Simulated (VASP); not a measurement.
# RbGdS2 (R-3m) in VASP: single point with r2SCAN+U

Aim: the single point of RbGdS2 with r2SCAN+U.

All numbers are computed with VASP 6.6.1; they aren't measurements. Logs are shortened: lines on timing, memory, paths and dates and some standing lists are left out, and cuts for length are marked.

## (1) The cell of the first run

The structure is trigonal, space group R-3m (No. 166). Conventional cell: a = 4.142 Å, b = 4.142 Å, c = 22.553 Å, α = 90.00°, β = 90.00°, γ = 120.00°. Within 4.5 Å of Rb (site symmetry -3m) lie 6 S at 3.29 Å and 6 Rb at 4.14 Å and 6 Gd at 4.45 Å. Within 3.7 Å of Gd (site symmetry -3m) lie 6 S at 2.82 Å. Within 3.9 Å of S (site symmetry 3m) lie 3 Gd at 2.82 Å and 3 Rb at 3.29 Å and 3 S at 3.84 Å.

## (2) Single point, r2SCAN+U, collinear spin, ferromagnetic start

The input, POSCAR:

```
RbGdS2
1.0
    2.0707520200      1.1955492400      7.5176200300
   -2.0707520200      1.1955492400      7.5176200300
    0.0000000000     -2.3910984700      7.5176200300
Rb Gd S
1 1 2
Direct
    0.5000000000      0.5000000000      0.5000000000
    0.0000000000      0.0000000000      0.0000000000
    0.2667000000      0.2667000000      0.2667000000
    0.7333000000      0.7333000000      0.7333000000
```

The input, INCAR.step1:

```
SYSTEM = RbGdS2
  PREC = Accurate
  ENCUT = 520
  ISMEAR = 0
  SIGMA = 0.05
  LREAL = .False.
  LASPH = .True.
  NELM = 150
  ISPIN = 2
  MAGMOM = 0 7 0 0
  LMAXMIX = 6
  LDAU = .True.
  LDAUTYPE = 2
  LDAUL = -1 3 -1
  LDAUU = 0 2 0
  LDAUJ = 0 0 0
  NBANDS = 32
  GGA = PE
  ALGO = Normal
  EDIFF = 1E-4
  LWAVE = .True.
  LCHARG = .False.
```

The input, INCAR.step2:

```
SYSTEM = RbGdS2
  PREC = Accurate
  ENCUT = 520
  EDIFF = 1E-6
  ISMEAR = 0
  SIGMA = 0.05
  LREAL = .False.
  LASPH = .True.
  NELM = 150
  ALGO = Normal
  ISIF = 2
  LWAVE = .False.
  LCHARG = .False.
  ISPIN = 2
  MAGMOM = 0 7 0 0
  LORBIT = 11
  LMAXMIX = 6
  LDAU = .True.
  LDAUTYPE = 2
  LDAUL = -1 3 -1
  LDAUU = 0 2 0
  LDAUJ = 0 0 0
  LDAUPRINT = 1
  METAGGA = R2SCAN
  LMIXTAU = .True.
  NBANDS = 32
  ISTART = 1
```

The input, KPOINTS:

```
Automatic mesh
0
Gamma
  5 5 5
  0 0 0
```

Potentials or basis: VASP PAW PBE potentials, release 64 (Rb_sv, Gd, S).

On the command line:

```bash
$ cat potpaw_PBE.64/Rb_sv/POTCAR potpaw_PBE.64/Gd/POTCAR potpaw_PBE.64/S/POTCAR > POTCAR
$ cp INCAR.step1 INCAR
$ mpirun -np 1 vasp_std > vasp.out
$ cp INCAR.step2 INCAR
$ mpirun -np 1 vasp_std > vasp.out
```

OUTCAR:

```text
SYSTEM = RbGdS2
   PREC = Accurate
   ENCUT = 520
   EDIFF = 1E-6
   ISMEAR = 0
   LREAL = .False.
   LASPH = .True.
   NELM = 150
   ISIF = 2
   ISPIN = 2
   LORBIT = 11
   METAGGA = R2SCAN
   ISTART = 1

 ion  position               nearest neighbor table
   1  0.500  0.500  0.500-   3 3.29   4 3.29   3 3.29   3 3.29   4 3.29   4 3.29   2 4.45   2 4.45
                             2 4.45   2 4.45   2 4.45   2 4.45
   2  0.000  0.000  0.000-   4 2.82   3 2.82   4 2.82   4 2.82   3 2.82   3 2.82   1 4.45   1 4.45
                             1 4.45   1 4.45   1 4.45   1 4.45
   3  0.267  0.267  0.267-   2 2.82   2 2.82   2 2.82   1 3.29   1 3.29   1 3.29
   4  0.733  0.733  0.733-   2 2.82   2 2.82   2 2.82   1 3.29   1 3.29   1 3.29

  LATTYP: Found a trigonal (rhomboedric) cell.
 ALAT       =     7.8887237770
 COS(alpha) =     0.8621925539

  Lattice vectors:

 A1 = (   2.0707520200,   1.1955492400,   7.5176200300)
 A2 = (  -2.0707520200,   1.1955492400,   7.5176200300)
 A3 = (   0.0000000000,  -2.3910984700,   7.5176200300)

Analysis of symmetry for initial positions (statically):
=====================================================================
 Subroutine PRICEL returns:
 Original cell was already a primitive cell.

 Routine SETGRP: Setting up the symmetry group for a
 trigonal (rhombohedral) supercell.

 Subroutine GETGRP returns: Found 12 space group operations
 (whereof 12 operations were pure point group operations)
 out of a pool of 12 trial point group operations.

The static configuration has the point symmetry D_3d.

Analysis of symmetry for dynamics (positions and initial velocities):
=====================================================================
 Subroutine PRICEL returns:
 Original cell was already a primitive cell.

 Routine SETGRP: Setting up the symmetry group for a
 trigonal (rhombohedral) supercell.

 Subroutine GETGRP returns: Found 12 space group operations
 (whereof 12 operations were pure point group operations)
 out of a pool of 12 trial point group operations.

The dynamic configuration has the point symmetry D_3d.

Analysis of structural, dynamic, and magnetic symmetry:
=====================================================================
 Subroutine PRICEL returns:
 Original cell was already a primitive cell.

 Routine SETGRP: Setting up the symmetry group for a
 trigonal (rhombohedral) supercell.

 Subroutine GETGRP returns: Found 12 space group operations
 (whereof 12 operations were pure point group operations)
 out of a pool of 12 trial point group operations.

The overall configuration has the point symmetry D_3d.

 Subroutine INISYM returns: Found 12 space group operations
 (whereof 12 operations are pure point group operations),
[... 143 lines left out ...]
  0.0000  0.9917  0.0000 -0.0000  0.0003  0.0000 -0.0000
  0.0000  0.0000  0.9908  0.0000 -0.0000  0.0003 -0.0000
 -0.0012 -0.0000  0.0000  0.9912 -0.0000  0.0000 -0.0000
  0.0000  0.0003 -0.0000 -0.0000  0.9908 -0.0000  0.0000
  0.0000  0.0000  0.0003  0.0000 -0.0000  0.9917  0.0000
  0.0000 -0.0000 -0.0000 -0.0000  0.0000  0.0000  0.9908

spin component  2

  0.0089  0.0000 -0.0000 -0.0073 -0.0000  0.0000  0.0000
  0.0000  0.0098 -0.0000 -0.0000  0.0024 -0.0000 -0.0000
 -0.0000 -0.0000  0.0039  0.0000 -0.0000  0.0024  0.0000
 -0.0073 -0.0000  0.0000  0.0062  0.0000  0.0000  0.0000
 -0.0000  0.0024 -0.0000  0.0000  0.0039  0.0000 -0.0000
  0.0000 -0.0000  0.0024  0.0000  0.0000  0.0098  0.0000
  0.0000 -0.0000  0.0000  0.0000 -0.0000  0.0000  0.0037

 occupancies and eigenvectors

  o =  0.0001  v =  0.0000  0.0000  0.0000  0.0000  0.0000  0.0000  0.0000 -0.6386 -0.0000 -0.0000 -0.7695  0.0000  0.0000 -0.0000      0.0000  0.0000  0.0000  0.0000  0.0000  0.0000  0.0000  0.0000  0.0000  0.0000  0.0000  0.0000  0.0000  0.0000
  o =  0.0030  v =  0.0000  0.0000  0.0000  0.0000  0.0000  0.0000  0.0000  0.0000 -0.3384  0.0000  0.0000  0.9410 -0.0000 -0.0000      0.0000  0.0000  0.0000  0.0000  0.0000  0.0000  0.0000  0.0000  0.0000  0.0000  0.0000  0.0000  0.0000  0.0000
  o =  0.0030  v =  0.0000  0.0000  0.0000  0.0000  0.0000  0.0000  0.0000 -0.0000  0.0000  0.9410 -0.0000 -0.0000 -0.3384  0.0000      0.0000  0.0000  0.0000  0.0000  0.0000  0.0000  0.0000  0.0000  0.0000  0.0000  0.0000  0.0000  0.0000  0.0000
  o =  0.0037  v =  0.0000  0.0000  0.0000  0.0000  0.0000  0.0000  0.0000  0.0000 -0.0000  0.0000 -0.0000  0.0000 -0.0000  1.0000      0.0000  0.0000  0.0000  0.0000  0.0000  0.0000  0.0000  0.0000  0.0000  0.0000  0.0000  0.0000  0.0000  0.0000
  o =  0.0107  v =  0.0000  0.0000  0.0000  0.0000  0.0000  0.0000  0.0000  0.0000  0.0000  0.3384  0.0000  0.0000  0.9410 -0.0000      0.0000  0.0000  0.0000  0.0000  0.0000  0.0000  0.0000  0.0000  0.0000  0.0000  0.0000  0.0000  0.0000  0.0000
  o =  0.0107  v =  0.0000  0.0000  0.0000  0.0000  0.0000  0.0000  0.0000  0.0000 -0.9410  0.0000  0.0000 -0.3384  0.0000  0.0000      0.0000  0.0000  0.0000  0.0000  0.0000  0.0000  0.0000  0.0000  0.0000  0.0000  0.0000  0.0000  0.0000  0.0000
  o =  0.0150  v =  0.0000  0.0000  0.0000  0.0000  0.0000  0.0000  0.0000 -0.7695 -0.0000  0.0000  0.6386 -0.0000  0.0000  0.0000      0.0000  0.0000  0.0000  0.0000  0.0000  0.0000  0.0000  0.0000  0.0000  0.0000  0.0000  0.0000  0.0000  0.0000
  o =  0.9902  v = -0.6249  0.0000  0.0000 -0.7807 -0.0000  0.0000  0.0000  0.0000  0.0000  0.0000  0.0000  0.0000  0.0000  0.0000      0.0000  0.0000  0.0000  0.0000  0.0000  0.0000  0.0000  0.0000  0.0000  0.0000  0.0000  0.0000  0.0000  0.0000
  o =  0.9907  v = -0.0000 -0.3251 -0.0000 -0.0000  0.9457  0.0000 -0.0000  0.0000  0.0000  0.0000  0.0000  0.0000  0.0000  0.0000      0.0000  0.0000  0.0000  0.0000  0.0000  0.0000  0.0000  0.0000  0.0000  0.0000  0.0000  0.0000  0.0000  0.0000
  o =  0.9907  v =  0.0000 -0.0000  0.9457  0.0000  0.0000 -0.3251 -0.0000  0.0000  0.0000  0.0000  0.0000  0.0000  0.0000  0.0000      0.0000  0.0000  0.0000  0.0000  0.0000  0.0000  0.0000  0.0000  0.0000  0.0000  0.0000  0.0000  0.0000  0.0000
  o =  0.9908  v = -0.0000 -0.0000 -0.0000 -0.0000  0.0000  0.0000  1.0000  0.0000  0.0000  0.0000  0.0000  0.0000  0.0000  0.0000      0.0000  0.0000  0.0000  0.0000  0.0000  0.0000  0.0000  0.0000  0.0000  0.0000  0.0000  0.0000  0.0000  0.0000
  o =  0.9918  v = -0.0000  0.0000 -0.3251 -0.0000  0.0000 -0.9457 -0.0000  0.0000  0.0000  0.0000  0.0000  0.0000  0.0000  0.0000      0.0000  0.0000  0.0000  0.0000  0.0000  0.0000  0.0000  0.0000  0.0000  0.0000  0.0000  0.0000  0.0000  0.0000
  o =  0.9918  v =  0.0000  0.9457  0.0000  0.0000  0.3251  0.0000 -0.0000  0.0000  0.0000  0.0000  0.0000  0.0000  0.0000  0.0000      0.0000  0.0000  0.0000  0.0000  0.0000  0.0000  0.0000  0.0000  0.0000  0.0000  0.0000  0.0000  0.0000  0.0000
  o =  0.9927  v = -0.7807  0.0000 -0.0000  0.6249  0.0000 -0.0000 -0.0000  0.0000  0.0000  0.0000  0.0000  0.0000  0.0000  0.0000      0.0000  0.0000  0.0000  0.0000  0.0000  0.0000  0.0000  0.0000  0.0000  0.0000  0.0000  0.0000  0.0000  0.0000

 number of electron      38.9999996 magnetization       6.9999996

 Free energy of the ion-electron system (eV)
  ---------------------------------------------------
  ext. energy  EPLUGINS =         0.00000000
  ---------------------------------------------------
  free energy    TOTEN  =       -79.35219949 eV

  energy without entropy =      -79.35219949  energy(sigma->0) =      -79.35219949

 E-fermi :   1.6973     XC(G=0):  -9.4220

 val. band max:        1.3763426425   @ k =   0.0000   0.0000   0.0000
 cond. band min:       3.8684670711   @ k =  -0.4000  -0.4000   0.2000
 fundamental gap:      2.4921244286
 Fermi energy:         1.6972628364

 spin component 1

 k-point     1 :       0.0000    0.0000    0.0000
  band No.  band energies     occupation
      1     -44.3823      1.00000
      2     -25.0962      1.00000
      3     -21.0870      1.00000
      4     -20.9299      1.00000
      5     -20.9299      1.00000
      6     -10.3116      1.00000
[... 635 lines left out ...]
     30       8.1259      0.00000
     31       8.8145      0.00000
 Fermi energy:         1.6972628364

 spin component 2

 k-point     1 :       0.0000    0.0000    0.0000
  band No.  band energies     occupation
      1     -40.6233      1.00000
      2     -25.0982      1.00000
      3     -18.5935      1.00000
      4     -18.3612      1.00000
      5     -18.3612      1.00000
      6     -10.3080      1.00000
[... 635 lines left out ...]
     30       8.4162      0.00000
     31       9.0843      0.00000
 [bands above 31 left out]

------------------------ aborting loop because EDIFF is reached ----------------------------------------

  FORCE on cell =-STRESS in cart. coord.  units (eV):
  Direction    XX          YY          ZZ          XY          YZ          ZX
  --------------------------------------------------------------------------------------
  -------------------------------------------------------------------------------------
  Total       -0.4752531     -0.4752531      0.3759940      0.0000000      0.0000000      0.0000000
  in kB       -6.8188061     -6.8188061      5.3946625      0.0000000      0.0000000      0.0000000
  external PRESSURE =      -2.7476499 kB  Pullay stress =       0.0000000 kB

 VOLUME and BASIS-vectors are now :
 -----------------------------------------------------------------------------
  energy-cutoff  :      520.00
  volume of cell :      111.67
      direct lattice vectors                 reciprocal lattice vectors
     2.070752020  1.195549240  7.517620030     0.241458173  0.139405941  0.044340274
    -2.070752020  1.195549240  7.517620030    -0.241458173  0.139405941  0.044340274
     0.000000000 -2.391098470  7.517620030     0.000000000 -0.278811883  0.044340274

 POSITION                                       TOTAL-FORCE (eV/Angst)
 -----------------------------------------------------------------------------------
      0.00000      0.00000     11.27643        -0.000000     -0.000000     -0.000000
      0.00000      0.00000      0.00000         0.000000     -0.000000     -0.000000
      0.00000      0.00000      6.01485        -0.000000      0.000000      0.317139
      0.00000      0.00000     16.53801        -0.000000     -0.000000     -0.317139
 -----------------------------------------------------------------------------------
    total drift:                                0.000000      0.000000      0.000000

  FREE ENERGIE OF THE ION-ELECTRON SYSTEM (eV)
  ---------------------------------------------------
  free  energy   TOTEN  =       -79.3521994917 eV

  energy  without entropy=      -79.3521994917  energy(sigma->0) =      -79.35219949

 total charge

# of ion       s       p       d       f       tot
--------------------------------------------------
    1        1.946   5.408   0.033   0.000   7.387
    2        2.031   5.664   0.417   6.979  15.091
    3        1.310   2.478   0.000   0.000   3.788
    4        1.310   2.478   0.000   0.000   3.788
--------------------------------------------------
tot          6.595  16.028   0.451   6.979  30.053

 magnetization (x)

# of ion       s       p       d       f       tot
--------------------------------------------------
    1       -0.000  -0.001  -0.000   0.000  -0.002
    2       -0.011  -0.136   0.054   6.888   6.794
    3       -0.003  -0.034   0.000   0.000  -0.037
    4       -0.003  -0.034   0.000   0.000  -0.037
--------------------------------------------------
tot         -0.019  -0.205   0.054   6.888   6.718
```

Run time: 29 min. Hardware: 1 thread of Intel Xeon Platinum 8259CL at 2.50GHz (Skylake/Cascade Lake), shared host; peak memory 0.82 GiB.

What came out:

```
Free energy                                           : -79.3522 eV
Pressure                                              : -0.3 GPa
Largest force                                         : 0.317 eV/Å
Band gap on the k mesh                                : 2.49 eV (least direct gap 3.00 eV)
Net moment                                            : 7.00 μB per cell
Site moments                                          : Rb -0.00; Gd +6.79; S -0.04 μB
Valence electrons inside the program's atomic spheres : Rb 7.39; Gd 15.09; S 3.79
```

Forces in eV/Å, atoms in the order of the input:
```
Rb   0.000  0.000  0.000
Gd   0.000  0.000  0.000
S    0.000  0.000  0.317
S    0.000  0.000 -0.317
```

Eigenvalues of the final occupation matrices:
```csv
site,spin,trace,eigenvalues
site 2 f,1,6.94,0.99 0.99 0.99 0.99 0.99 0.99 0.99
site 2 f,2,0.05,0.00 0.00 0.00 0.00 0.01 0.01 0.01
```

Caveat: the PAW data sets were made with another functional, which shifts forces and pressure a little; spin-orbit coupling is left out, which moves the levels of the heavy elements; an odd mesh through Γ misses points on the zone boundary, where band edges can lie; a cell with one magnetic atom can't hold antiferromagnetic order, which such compounds often take.
